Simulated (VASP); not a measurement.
# Os₁₂CO: harmonic vibrations of an adsorbate, by atoms left free

Os₁₂CO, slab, 14 atoms in the cell. PBE, harmonic vibrations; PAW potentials Os, C, O (PBE set).

| Atoms left free | Zero-point energy (eV) | Vibrational entropy at 298 K (meV/K) | Displaced cells | Ionic steps, all stages | Electronic steps, all stages | Time (s) |
|---|---|---|---|---|---|---|
| the adsorbate | 0.169 | 0.490 | 12 | 63 | 1055 | 1332 |
| the adsorbate and the three nearest surface atoms | 0.226 | 1.892 | 30 | 81 | 1279 | 1934 |
| the adsorbate and four metal atoms around it | 0.248 | 2.332 | 36 | 87 | 1367 | 2115 |

Limits: the slab is thin and the surface cell small, so the value carries both errors; the zero-point energy and the entropy count all atoms left free, so they grow with their number.

## Input of the first row

INCAR.step1:
```
SYSTEM = Os12CO
PREC = Accurate
ENCUT = 400
EDIFF = 1E-7
ISMEAR = 1
SIGMA = 0.1
LREAL = .FALSE.
LASPH = .TRUE.
NELM = 100
ALGO = Normal
LWAVE = .FALSE.
LCHARG = .FALSE.
KPAR = 2
IBRION = 2
NSW = 100
ISIF = 2
EDIFFG = -0.01
POTIM = 0.5
```

INCAR.step2, as INCAR.step1 but for:
```
- IBRION = 2
- NSW = 100
- ISIF = 2
- EDIFFG = -0.01
- POTIM = 0.5
+ IBRION = 5
+ NFREE = 2
+ POTIM = 0.015
+ NSW = 1
```

KPOINTS:
```
k-points
0
Gamma
  4 4 1
```

POSCAR.step1:
```
Os12CO
1.0
    5.5012907576      0.0000000000      0.0000000000
    2.7506453788      4.7642575497      0.0000000000
    0.0000000000      0.0000000000     20.8317850943
Os C O
12 1 1
Selective dynamics
Direct
    0.1666666667      0.1666666667      0.2880214044  F F F
    0.6666666667      0.1666666667      0.2880214044  F F F
    0.1666666667      0.6666666667      0.2880214044  F F F
    0.6666666667      0.6666666667      0.2880214044  F F F
   -0.1666666667      0.3333333333      0.3958322587  T T T
    0.3333333333      0.3333333333      0.3958322587  T T T
   -0.1666666667      0.8333333333      0.3958322587  T T T
    0.3333333333      0.8333333333      0.3958322587  T T T
    0.0000000000      0.0000000000      0.5036431130  T T T
    0.5000000000      0.0000000000      0.5036431130  T T T
    0.0000000000      0.5000000000      0.5036431130  T T T
    0.5000000000      0.5000000000      0.5036431130  T T T
    0.1666666667      0.1666666667      0.5767281831  T T T
    0.1666666667      0.1666666667      0.6328923570  T T T
```

POSCAR.step2:
```
Os12CO
1.0
    5.5012907576      0.0000000000      0.0000000000
    2.7506453788      4.7642575497      0.0000000000
    0.0000000000      0.0000000000     20.8317850943
Os C O
12 1 1
Selective dynamics
Direct
    0.1666666667      0.1666666667      0.2880214044  F F F
    0.6666666667      0.1666666667      0.2880214044  F F F
    0.1666666667      0.6666666667      0.2880214044  F F F
    0.6666666667      0.6666666667      0.2880214044  F F F
    0.8352320719      0.3323839640      0.3908130678  F F F
    0.3323839640      0.3323839640      0.3908130678  F F F
    0.8333333333      0.8333333333      0.3865494601  F F F
    0.3323839640      0.8352320719      0.3908130678  F F F
    0.9970585980      0.9970585980      0.4951661421  F F F
    0.5058828040      0.9970585980      0.4951661421  F F F
    0.9970585980      0.5058828040      0.4951661421  F F F
    0.5000000000      0.5000000000      0.4922745431  F F F
    0.1666666667      0.1666666667      0.5634689019  T T T
    0.1666666667      0.1666666667      0.6211795260  T T T
```

Commands (each step's output is kept before the next begins):
```
cat potpaw_PBE.64/Os/POTCAR potpaw_PBE.64/C/POTCAR potpaw_PBE.64/O/POTCAR > POTCAR
cp INCAR.step1 INCAR
cp POSCAR.step1 POSCAR
mpirun -np 8 vasp_std > vasp.out
# POSCAR: the relaxed cell, only the named atoms free
cp INCAR.step2 INCAR
cp POSCAR.step2 POSCAR
mpirun -np 8 vasp_std > vasp.out
```

VASP 6.6.1 took 1332 s on 8 cores (AMD EPYC 9R45 (Zen 5)), a shared host.
